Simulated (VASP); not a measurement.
ZrSeS: single point with PBE+D3(BJ)

Slab: ZrSeS, a slab with vacuum.

```
CELL_PARAMETERS angstrom
3.60337 0.00000 0.00000
-1.80168 3.12061 0.00000
0.00000 0.00000 24.02500
ATOMIC_POSITIONS crystal
Zr 0.00000 0.00000 0.52318
S 0.33333 0.66667 0.46046
Se 0.33333 0.66667 0.59625
```

The cell was built by a generator and needn't be a form met in nature.

The cell isn't the ideal one: the upper layer alone in the bilayer's cell.

```yaml
Program: VASP 6.6.1
Task: single point
Functional: PBE
Dispersion: D3(BJ)
Potentials_or_basis: VASP PAW PBE potentials, release 64 (Zr_sv, S, Se)
Cutoff: 520 eV
k_mesh: 9 × 9 × 1
Occupations: gaussian, width 0.05 eV
Spin: no spin polarisation
Dipole_correction: yes
Further_INCAR_settings: ALGO = Normal; EDIFF = 1e-06; NBANDS = 19
```

* Largest force: 0.013 eV/Å
* Band gap on the k mesh: 0.92 eV, indirect (least direct gap 1.21 eV)
* Dispersion energy per atom: -0.267 eV

Forces on the atoms (eV/Å):
```
Zr   0.000  0.000 -0.005
S    0.000  0.000 -0.008
Se   0.000  0.000  0.013
```

Levels at points of the mesh, in eV from the valence-band top:
| k point | band 9 | band 10 | band 11 | band 12 | band 13 | band 14 | band 15 | band 16 |
| --- | --- | --- | --- | --- | --- | --- | --- | --- |
| (0.00, 0.00, 0.00) | -1.66 | -0.44 | -0.12 | -0.12 | 2.26 | 3.73 | 3.73 | 3.89 |

It took 57 s on 1 thread of Intel(R) Xeon(R) 6975P-C (Granite Rapids), with other jobs on the host, peak memory 0.41 GiB.
